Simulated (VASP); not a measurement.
Calculation: PBE GGA, VASP's PBE PAW potentials (set 64) (plane waves; VASP).

VASP ran on this input.

### INCAR
```
SYSTEM = Cu3N
PREC = Accurate; ENCUT = 400; LREAL = F
LASPH = T
EDIFF = 1E-6; NELM = 100; ALGO = Normal
LMAXMIX = 4
ISMEAR = 0; SIGMA = 0.272
GGA = PE
ISIF = 2
LWAVE = F; LCHARG = F
```

### KPOINTS
```
kpoints
0
Gamma
7 7 7
```

POSCAR:
```
Cu3N
1
    3.8360720000     0.0000000000     0.0000000000
    0.0000000000     3.8360720000     0.0000000000
    0.0000000000     0.0000000000     3.8360720000
Cu N
3 1
Direct
  0.0000000000   0.0000000000   0.5000000000
  0.5000000000   0.0000000000   0.0000000000
  0.0000000000   0.5000000000   0.0000000000
  0.0000000000   0.0000000000   0.0000000000
```

POTCAR, in this order: Cu N (PBE.64 set). Program: vasp_std.

At this cut-off the stress carries a Pulay error, which pulls relaxed volumes low.

Task: What does the run give for the energy per atom (σ→0), pressure?

Result: 
```json
{
 "energy per atom (σ→0)": "-4.600 eV/atom",
 "pressure": "-2.01 GPa"
}
```

**OSZICAR**
```
...
DAV:   8    -0.184284910522E+02   -0.38076E-01   -0.92792E-01  1218   0.726E+00    0.147E+00
DAV:   9    -0.184040388539E+02    0.24452E-01   -0.48326E-02  1290   0.319E+00    0.373E-01
DAV:  10    -0.184025940808E+02    0.14448E-02   -0.16799E-02  1190   0.235E+00    0.154E-01
DAV:  11    -0.184023438168E+02    0.25026E-03   -0.33899E-03  1498   0.898E-01    0.628E-02
DAV:  12    -0.184022372103E+02    0.10661E-03   -0.71058E-04  1531   0.269E-01    0.235E-02
DAV:  13    -0.184022382738E+02   -0.10636E-05   -0.57192E-05  1276   0.105E-01    0.755E-03
DAV:  14    -0.184022385825E+02   -0.30869E-06   -0.41658E-06  1039   0.188E-02
   1 F= -.18402239E+02 E0= -.18401913E+02  d E =-.650684E-03
```

The structure comes from a computed database's Cu3N entry; how it stands against other phases isn't given here. The cell was not relaxed at this level.
